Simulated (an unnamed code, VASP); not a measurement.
# Cross-check of Ga8Si3O18 between VASP and the unnamed code

One calculation is typed for both programs; each brings its own data sets. How far apart do they land? Of the first pair: The structure shown is the start of the unnamed-code relaxation below; VASP solves that cell, so the two are compared at the walk's first step.

Method: plane waves, with VASP 6.6.1 beside it; PBE, in the unnamed code.

### 1. The starting structure

The cell holds 29 atoms: 3 Si, 8 Ga and 18 O. Its edges and angles: a = 7.048 Å, b = 7.048 Å, c = 7.048 Å, α = 90.0°, β = 90.0°, γ = 90.0°.

### 2. The unnamed code: relaxation, PBE

The unnamed code runs on its PAW soft_1 files.

The two programs are compared at the cell with which this relaxation starts, whose forces are those of its first step.

The input, input.yaml:

```yaml
crystal:
  lattice:
    - [7.0477060853, 0.0, 0.0]
    - [0.0, 7.0477060853, 0.0]
    - [0.0, 0.0, 7.0477060853]
  atoms:
    - { symbol: Si, position: [0.412487, 0.842187, 0.262841] }
    - { symbol: Si, position: [0.986366, 0.234883, 0.632372] }
    - { symbol: Si, position: [0.626005, 0.201779, 0.894837] }
    - { symbol: Ga, position: [0.126448, 0.657621, 0.57256] }
    - { symbol: Ga, position: [0.877136, 0.468874, 0.132921] }
    - { symbol: Ga, position: [0.805319, 0.053208, 0.255791] }
    - { symbol: Ga, position: [0.722637, 0.694071, 0.512206] }
    - { symbol: Ga, position: [0.598168, 0.728902, 0.898632] }
    - { symbol: Ga, position: [0.172069, 0.142518, 0.035282] }
    - { symbol: Ga, position: [0.292046, 0.512828, 0.943624] }
    - { symbol: Ga, position: [0.983252, 0.841888, 0.878686] }
    - { symbol: O, position: [0.270778, 0.76177, 0.412003] }
    - { symbol: O, position: [0.623699, 0.973219, 0.901631] }
    - { symbol: O, position: [0.935843, 0.157011, 0.429178] }
    - { symbol: O, position: [0.43105, 0.312717, 0.89951] }
    - { symbol: O, position: [0.735296, 0.254728, 0.101736] }
    - { symbol: O, position: [0.451793, 0.670338, 0.099016] }
    - { symbol: O, position: [0.628981, 0.890296, 0.352776] }
    - { symbol: O, position: [0.84761, 0.561552, 0.352483] }
    - { symbol: O, position: [0.975344, 0.956311, 0.103073] }
    - { symbol: O, position: [0.91286, 0.791233, 0.637574] }
    - { symbol: O, position: [0.341099, 0.032252, 0.166788] }
    - { symbol: O, position: [0.192029, 0.711009, 0.846121] }
    - { symbol: O, position: [0.816802, 0.639481, 0.967017] }
    - { symbol: O, position: [0.086681, 0.096424, 0.798326] }
    - { symbol: O, position: [0.107623, 0.386671, 0.069546] }
    - { symbol: O, position: [0.554615, 0.640978, 0.679709] }
    - { symbol: O, position: [0.115635, 0.420395, 0.620881] }
    - { symbol: O, position: [0.777824, 0.268346, 0.737901] }
  symmetry: { detect: false }
kpoints:
  mp_grid: { grid: [2, 2, 2] }
scf:
  occupations: { method: fermi_dirac, width: 0.05 }
hamiltonian:
  xc: pbe
  pseudopotentials: { kind: paw, paw: { folder: soft_1 } }
output:
  forces: true
  stress: true
relax:
  f_tol: 0.04
  max_steps: 150
  escape_saddle: false
  cell: { stress_tol: 0.4, fix: [] }
```

Started as:

```
$ dft run input.yaml --threads 8 --pin off --max-ram 16384MiB --backend cpu --events-out ev --progress --plain --runs-dir out
```

Numbers of over 12 decimals in the logs are rounded to 6 here.

Log:

```text
Engine: dft, aarch64-unknown-linux-gnu
Pseudopotentials: kind: paw
Pseudopotential: Si, paw, valence charge 4, recommended cutoff 420 eV (normal), soft_1/Si.paw
Pseudopotential: Ga, paw, valence charge 13, recommended cutoff 420 eV (normal), soft_1/Ga.paw
Pseudopotential: O, paw, valence charge 6, recommended cutoff 420 eV (normal), soft_1/O.paw
Functional definition: PBE
  parameter kappa = 0.804
  parameter beta = 0.066725
  exchange = pbe_x(kappa = kappa, mu = beta*pi^2/3)
  correlation = pbe_c(beta = beta)
Crystal: 29 atoms, lattice volume = 350.061 Å³
Basis set: ecut = 420 eV, 6859 PW (Γ), exchange–correlation on 96×96×96 points (8 copies of the dense FFT grid, shifted against one another)
Bands: 141, of which v1, the nominal top of the filled ones, is band 112 counted from 1 (111 counted from 0)
Symmetry: 1 space group operations
k-points: 8
Non-local potential: Si, projectors of the file, l = 0: 2, l = 1: 2, l = 2: 1
Non-local potential: Ga, projectors of the file, l = 0: 2, l = 1: 2, l = 2: 3, l = 3: 1
Non-local potential: O, projectors of the file, l = 0: 2, l = 1: 2, l = 2: 1
PAW form: soft (Blöchl's): semilocal exchange-correlation on the pseudo side does not see the compensation charge
PAW one-centre angular grid: Si, 110 points (default); XC on 64 Gauss nodes
PAW one-centre angular grid: Ga, 590 points (default); XC on 64 Gauss nodes
PAW one-centre angular grid: O, 110 points (default); XC on 64 Gauss nodes
Initial density: superposition of atomic densities (chi_scale 0.1, normalization cell, long waves kept (reshape's long-wave potential 0.43 eV rms))
Initial wavefunctions: pseudopotential atomic-orbital guess
Functional: x = pbe(κ = 0.804, μ = 0.219515), c = pbe(β = 0.066725)
SCF iter   1: F=—  HF=-42408.033543 eV  |F-HF|=—  |Δ(HF+E_count)|=         —  Δρ=1.28e-1  dr2=4.27e1  ethr=3.10e-3  ⟨swp⟩=6.0  Hψ=4602  notcnv=0  defer=40
preconditioner: auto → Resta (q_TF=auto, 2.533 Å⁻¹)  ε∞=3.3  [insulator: Δε(μ)=3.834 eV  Ē_g=19.456 eV  σ=0.050 eV  W_gap=1.00  n_scr=92 (ndim 8)  ℏωp=29.7 eV  f_vac=0.103  D(μ)=0.00/eV (n_scr^D=0)  ε∞_Penn≈3.3]
SCF iter   2: F=—  HF=-42396.278218 eV  |F-HF|=—  |Δ(HF+E_count)|=    1.18e1  Δρ=4.91e-2  dr2=5.84e0  ethr=3.10e-3  ⟨swp⟩=3.0  Hψ=2285  notcnv=0  defer=189
SCF iter   3: F=—  HF=-42394.465887 eV  |F-HF|=—  |Δ(HF+E_count)|=    1.81e0  Δρ=1.81e-2  dr2=1.17e0  ethr=2.61e-3  ⟨swp⟩=4.0  Hψ=1747  notcnv=0  defer=189
SCF iter   4: F=—  HF=-42394.205912 eV  |F-HF|=—  |Δ(HF+E_count)|=   2.60e-1  Δρ=5.28e-3  dr2=9.24e-2  ethr=5.24e-4  ⟨swp⟩=2.8  Hψ=1978  notcnv=0  defer=186
SCF iter   5: F=—  HF=-42394.246106 eV  |F-HF|=—  |Δ(HF+E_count)|=   4.02e-2  Δρ=3.62e-3  dr2=4.05e-2  ethr=4.12e-5  ⟨swp⟩=2.0  Hψ=1884  notcnv=0  defer=186
SCF iter   6: F=—  HF=-42394.244615 eV  |F-HF|=—  |Δ(HF+E_count)|=   1.49e-3  Δρ=5.60e-4  dr2=1.81e-3  ethr=1.81e-5  ⟨swp⟩=2.0  Hψ=1852  notcnv=0  defer=186
SCF iter   7: F=—  HF=-42394.246625 eV  |F-HF|=—  |Δ(HF+E_count)|=   2.01e-3  Δρ=5.49e-4  dr2=8.77e-4  ethr=8.10e-7  ⟨swp⟩=2.0  Hψ=1857  notcnv=0  defer=186
SCF iter   8: F=—  HF=-42394.246615 eV  |F-HF|=—  |Δ(HF+E_count)|=   9.95e-6  Δρ=1.99e-4  dr2=1.35e-4  ethr=3.92e-7  ⟨swp⟩=2.0  Hψ=1818  notcnv=0  defer=186
SCF iter   9: F=—  HF=-42394.246610 eV  |F-HF|=—  |Δ(HF+E_count)|=   4.86e-6  Δρ=4.75e-5  dr2=9.29e-6  ethr=6.02e-8  ⟨swp⟩=2.0  Hψ=1715  notcnv=0  defer=186
SCF iter  10: F=—  HF=-42394.247117 eV  |F-HF|=—  |Δ(HF+E_count)|=   5.07e-4  Δρ=3.33e-5  dr2=3.05e-6  ethr=4.15e-9  ⟨swp⟩=2.0  Hψ=2024  notcnv=0  defer=186
SCF iter  11: F=—  HF=-42394.247115 eV  |F-HF|=—  |Δ(HF+E_count)|=   1.31e-6  Δρ=1.07e-5  dr2=3.65e-7  ethr=1.36e-9  ⟨swp⟩=2.0  Hψ=1759  notcnv=0  defer=186
SCF iter  12: F=-42394.247115 eV  HF=-42394.247115 eV  |F-HF|=2.84e-8  |Δ(HF+E_count)|=   4.89e-8  Δρ=3.47e-6  dr2=4.41e-8  ethr=4.46e-11  ⟨swp⟩=4.4  Hψ=3819  notcnv=0
SCF 1 converged in 12 iterations: F = -42394.247115 eV  dr2 = 4.41e-8
  greatest PAW one-centre occupation: 0.998 electrons in one spin orbital (limit 2), on the Ga atom at site 10 (counted from 0), in its partial waves of l = 2
relax step   1: F+E_penalty+E_count = -42394.24711540 eV  Δ(F+E_penalty+E_count) = +0.000e0 eV  max|allowed force component| = 2.985e0 eV/Å  Δτ_max = 0.0000 Å  P = +24.088 GPa  Ω = 350.061 Å³  (12 SCF iters, dr2 threshold 1.00e-7 eV, accepted)
[...]
relax step  11: F+E_penalty+E_count = -42399.21226590 eV  Δ(F+E_penalty+E_count) = -9.962e-4 eV  max|allowed force component| = 1.423e-2 eV/Å  Δτ_max = 0.0129 Å  P = -0.000 GPa  Ω = 383.487 Å³  energy of the carried Pulay correction = -4.865e-3 eV  (7 SCF iters, dr2 threshold 1.08e-7 eV, accepted)
[...]
relax step  12: F+E_penalty+E_count = -42399.21758913 eV  Δ(F+E_penalty+E_count) = -5.323e-3 eV  max|allowed force component| = 1.421e-2 eV/Å  Δτ_max = 0.0000 Å  P = +0.005 GPa  Ω = 383.487 Å³  stress off target by 3.01e-2 GPa  SCF on the basis re-selected at this cell (its energy is not comparable with the rows above)  (4 SCF iters)
basis re-selected at this cell: Δ(F+E_penalty+E_count) = -5.323e-3 eV, ΔP = +0.006 GPa vs the last step (what re-selecting the basis moved, of the pressure what is left beyond the Pulay correction that the steps carried, after the strain that the cell walked since its last selection, with what the two solves' SCF thresholds leave and, on support functions, any second-order correction that the steps lacked; it is no m [...]
SCF converged after 4 iterations
Free energy (F): -42399.217589 eV
Harris-Foulkes:  -42399.217589 eV  (|F-HF|=8.78e-8)
Internal energy: -42399.217589 eV  (E = F + TS)
E sigma→0 (E₀):  -42399.217589 eV
Fermi energy:    5.614599 eV
--- Per-component energies (eV) ---
  E_band       = -1012.442117
  E_kinetic    = 4073.892499
  E_local      = -24619.706287  (includes V_loc(G=0)·N_el)
  E_nonlocal   = 313.143316
  E_hartree    = 12810.959318
  E_xc         = -1950.841307
  E_vxc        = -2220.346565  (∫ρ·V_xc dr)
  E_paw        = -20478.839442  (= ΣΔE_a)
  E_vpaw       = -4181.343500  (= ΣTr[D̂ρ^β])
  E_aug_tail   = 0.012585  (compensation charges beyond the density's cutoff)
  E_ewald      = -12547.838270
  E_smearing   = -0.000000  (= −TS)
  E_closure    = 0.000000  (closes the sum)
  Σ components = -42399.217589   (vs F -42399.217589, Δ=0.00e0)
--- Forces (eV/Å), atoms counted from 1 ---
  atom   1  Si     0.00010509    -0.01232252    -0.01001239
  atom   2  Si    -0.00233550    -0.00215196    -0.00018244
  atom   3  Si     0.00407228     0.01421373    -0.00151194
  atom   4  Ga     0.00465137     0.00175761     0.00164994
  atom   5  Ga    -0.00264736    -0.00260373    -0.00166673
  atom   6  Ga     0.00514957    -0.00233522    -0.00199127
  atom   7  Ga     0.00663204    -0.00076353    -0.00134792
  atom   8  Ga    -0.00434341    -0.00646521     0.01151287
  atom   9  Ga     0.00041648     0.00087446     0.00348970
  atom  10  Ga    -0.00218043     0.01168053    -0.00152706
  atom  11  Ga     0.00782693    -0.00188565     0.00021447
  atom  12  O     -0.00287025     0.00214185    -0.00157536
  atom  13  O      0.00194381     0.00440584    -0.00128816
  atom  14  O      0.00043125     0.00556929     0.00894540
  atom  15  O     -0.00135289    -0.00050155     0.00139850
  atom  16  O      0.00040750    -0.00068873    -0.00210522
  atom  17  O      0.00007334     0.01077991     0.00352934
  atom  18  O      0.00074667     0.00244469     0.00370348
  atom  19  O      0.00113573    -0.00019876     0.00200247
  atom  20  O     -0.00440809    -0.00398295    -0.00463062
  atom  21  O     -0.00889676     0.00519849     0.00083118
  atom  22  O     -0.00147842    -0.00016722    -0.00130233
  atom  23  O     -0.00018145    -0.00905566     0.00001469
  atom  24  O      0.00164684    -0.00108647    -0.00318978
  atom  25  O     -0.00464307     0.00492553    -0.00003189
  atom  26  O     -0.00171710     0.00005998    -0.00413110
  atom  27  O     -0.00327126    -0.00205542    -0.00153052
  atom  28  O     -0.00425831    -0.00468288     0.00170379
  atom  29  O      0.00935261    -0.01307493    -0.00094449
  max |Σ_I F_I| component: 2.95e-5 eV/Å
--- Stress (GPa, compression-positive) ---
        0.002605      -0.006278       0.026392
       -0.006279       0.019020      -0.003864
        0.026393      -0.003864      -0.005523
  P = ⅓ Tr σ = 0.0054 GPa (0.054 kbar)
--- Relaxed structure (10 steps of the walk, 10 accepted, 2 SCFs on fresh bases) ---
  F+E_penalty+E_count = -42399.21758913 eV   max|allowed force component| = 1.421e-2 eV/Å   (the final SCF, on the basis selected at the relaxed cell)
  cell:  # Å, volume = 383.4872 Å³
    - [7.217976, -0.119649, 0.111308]
    - [-0.119649, 7.371982, 0.026510]
    - [0.111308, 0.026510, 7.210710]
  atoms:
    - { symbol: Si, position: [0.400145, 0.834624, 0.246098] }
    - { symbol: Si, position: [0.981435, 0.235500, 0.654548] }
    - { symbol: Si, position: [0.638054, 0.205197, 0.912905] }
    - { symbol: Ga, position: [0.084400, 0.652255, 0.552958] }
    - { symbol: Ga, position: [0.891945, 0.470807, 0.143717] }
    - { symbol: Ga, position: [0.808737, 0.049188, 0.269933] }
    - { symbol: Ga, position: [0.691666, 0.682158, 0.511113] }
    - { symbol: Ga, position: [0.601944, 0.742598, 0.901919] }
    - { symbol: Ga, position: [0.194484, 0.148732, 0.034076] }
    - { symbol: Ga, position: [0.286072, 0.501095, 0.860107] }
    - { symbol: Ga, position: [0.981510, 0.851540, 0.878654] }
    - { symbol: O, position: [0.265921, 0.745795, 0.400974] }
    - { symbol: O, position: [0.655581, 0.987979, 0.889239] }
    - { symbol: O, position: [0.934641, 0.162300, 0.451335] }
    - { symbol: O, position: [0.428793, 0.284765, 0.896536] }
    - { symbol: O, position: [0.725615, 0.257016, 0.124147] }
    - { symbol: O, position: [0.427645, 0.678574, 0.083439] }
    - { symbol: O, position: [0.618310, 0.867400, 0.338936] }
    - { symbol: O, position: [0.873840, 0.551186, 0.385219] }
    - { symbol: O, position: [0.998194, 0.971992, 0.114585] }
    - { symbol: O, position: [0.884303, 0.800506, 0.633231] }
    - { symbol: O, position: [0.368104, 0.036922, 0.170631] }
    - { symbol: O, position: [0.187207, 0.722377, 0.798608] }
    - { symbol: O, position: [0.823324, 0.657059, 0.989922] }
    - { symbol: O, position: [0.088350, 0.090897, 0.788973] }
    - { symbol: O, position: [0.122580, 0.390908, 0.060632] }
    - { symbol: O, position: [0.525544, 0.613260, 0.698732] }
    - { symbol: O, position: [0.132260, 0.410598, 0.642456] }
    - { symbol: O, position: [0.786891, 0.300260, 0.761396] }
```

It took 38 s on 8 threads of Arm Neoverse V2, shared host; peak memory 2 GiB.

(Part 1 of 3 ends here.)

[Lines on the potential files, build, host, timing and source positions are cut from VASP's logs without a mark.]

[Logs are printed without paths, hosts, clocks, repeated set-up lines and the standing remarks that a program may print on its own settings, such as how far it seeks lower states.]

[Hosts, paths, dates, database ids (printed as entryN), source tags and the programs' standing remarks are cut or masked in the printed files.]

[VASP runs that did not converge can be left out without a line of their own.]
